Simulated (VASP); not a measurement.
VASP input:

**KPOINTS**
```
Automatic mesh
0
Gamma
11 11 6
0 0 0
```

**INCAR**
```
SYSTEM = Re
PREC = Accurate
ENCUT = 400
EDIFF = 1E-6
NELM = 100
ALGO = Normal
LREAL = .FALSE.
LASPH = .TRUE.
ISMEAR = 1
SIGMA = 0.1
GGA = PE
LMAXMIX = 6
LWAVE = .FALSE.
LCHARG = .FALSE.
ISIF = 2
IBRION = 2
NSW = 2
EDIFFG = -0.01
```

POSCAR:
```
Re
1
    1.4076000000    -2.4380350000     0.0000000000
    1.4076000000     2.4380350000     0.0000000000
    0.0000000000     0.0000000000     4.5492000000
Re
2
Direct
  0.3657045864   0.7195469056   0.2500000000
  0.6666670000   0.3333330000   0.7500000000
```

POTCAR, in this order: Re (PBE.64 set). Program: vasp_std.

**Question.** What happens when VASP runs on this input?

**Answer.** There is a fault: NSW is too small for the relaxation to finish. Convergence was not reached. Against the sound run, the energy per atom (σ→0) rises by 0.007 eV/atom; the pressure rises by 0.29 GPa; the largest force rises by 0.318 eV/Å.

standard output:
```
 POSCAR found type information on POSCAR Re
 POSCAR found :  1 types and       2 ions
 Reading from existing POTCAR
 Reading from existing POTCAR
 LDA part: xc-table for (Slater+PW92), standard interpolation
 POSCAR, INCAR and KPOINTS ok, starting setup
 WAVECAR not read
 entering main loop
       N       E                     dE             d eps       ncg     rms          rms(c)
DAV:   1     0.176611573336E+02    0.17661E+02   -0.60388E+03 10447   0.140E+03
DAV:   2    -0.220812784833E+02   -0.39742E+02   -0.34316E+02  9368   0.322E+02
DAV:   3    -0.260248774929E+02   -0.39436E+01   -0.32871E+01  9767   0.141E+02
DAV:   4    -0.262466201926E+02   -0.22174E+00   -0.19599E+00  9635   0.177E+01
DAV:   5    -0.262570794796E+02   -0.10459E-01   -0.95582E-02  9618   0.256E+00    0.382E+01
DAV:   6    -0.251081630143E+02    0.11489E+01   -0.12944E+00 10060   0.350E+01    0.143E+01
DAV:   7    -0.247611144230E+02    0.34705E+00   -0.75979E-01 10388   0.258E+01    0.887E-01
DAV:   8    -0.247460463005E+02    0.15068E-01   -0.16681E-02 10675   0.211E+00    0.341E-01
DAV:   9    -0.247455805159E+02    0.46578E-03   -0.37697E-04 10133   0.161E-01    0.435E-02
DAV:  10    -0.247455989326E+02   -0.18417E-04   -0.56162E-05  9464   0.728E-02    0.857E-03
DAV:  11    -0.247455974987E+02    0.14338E-05   -0.56953E-07  5149   0.181E-02    0.302E-03
DAV:  12    -0.247455964971E+02    0.10017E-05   -0.18343E-07  4769   0.154E-02    0.457E-03
DAV:  13    -0.247455964917E+02    0.53872E-08   -0.96617E-08  4508   0.152E-02
   1 F= -.24745596E+02 E0= -.24745184E+02  d E =-.247456E+02
 curvature:   0.00 expect dE= 0.000E+00 dE for cont linesearch  0.000E+00
 trial: gam= 0.00000 g(F)=  0.228E-01 g(S)=  0.000E+00 ort = 0.000E+00 (trialstep = 0.100E+01)
 search vector abs. value=  0.228E-01
 bond charge predicted
       N       E                     dE             d eps       ncg     rms          rms(c)
DAV:   1    -0.247625549620E+02   -0.16958E-01   -0.36395E+00  8095   0.176E+01    0.251E-01
DAV:   2    -0.247655431107E+02   -0.29881E-02   -0.41626E-02  9714   0.367E+00    0.178E-01
DAV:   3    -0.247646345441E+02    0.90857E-03   -0.18567E-03  8787   0.506E-01    0.543E-02
DAV:   4    -0.247645998853E+02    0.34659E-04   -0.19942E-04 10008   0.159E-01    0.188E-02
DAV:   5    -0.247645953904E+02    0.44949E-05   -0.15734E-05  8958   0.533E-02    0.331E-03
DAV:   6    -0.247645954082E+02   -0.17849E-07   -0.11991E-07  5010   0.700E-03
   2 F= -.24764595E+02 E0= -.24764343E+02  d E =-.189989E-01
 trial-energy change:   -0.018999  1 .order   -0.018835   -0.022761   -0.014908
 step:   2.4516(harm=  2.8983)  dis= 0.05219  next Energy=   -24.775918 (dE=-0.303E-01)
```

OUTCAR:
```
------------------------ aborting loop because EDIFF is reached ----------------------------------------
  FORCE on cell =-STRESS in cart. coord.  units (eV):
  Direction    XX          YY          ZZ          XY          YZ          ZX
  --------------------------------------------------------------------------------------
  Total       -2.8471336     -2.9755630     -2.8258648      0.2060963      0.0000000      0.0000000
  in kB     -146.0946152   -152.6846956   -145.0032507     10.5753929      0.0000000      0.0000000
  external PRESSURE =    -147.9275205 kB  Pullay stress =       0.0000000 kB
  volume of cell :       31.22
      direct lattice vectors                 reciprocal lattice vectors
     1.407600000 -2.438035000  0.000000000     0.355214550 -0.205083192  0.000000000
     1.407600000  2.438035000  0.000000000     0.355214550  0.205083192  0.000000000
     0.000000000  0.000000000  4.549200000     0.000000000  0.000000000  0.219818869
 POSITION                                       TOTAL-FORCE (eV/Angst)
 -----------------------------------------------------------------------------------
      1.50631      0.85289      1.13730        -0.296925     -0.115726      0.000000
      1.42889     -0.80289      3.41190         0.296925      0.115726      0.000000
 -----------------------------------------------------------------------------------
    total drift:                               -0.000003     -0.000001     -0.000000
  FREE ENERGIE OF THE ION-ELECTRON SYSTEM (eV)
  ---------------------------------------------------
  free  energy   TOTEN  =       -24.7645954082 eV

  energy  without entropy=      -24.7638375477  energy(sigma->0) =      -24.76434279
```
(Selected blocks of OUTCAR.)

To mend it, set NSW = 40.

The mended run (PBE GGA, plane waves, VASP's PBE PAW potentials (set 64)) converges, and its OSZICAR ends with
```
   7 F= -.24777497E+02 E0= -.24777445E+02  d E =-.547077E-04
```

The compound is Re in the hcp structure. In the starting cell atoms are displaced from their ideal sites.
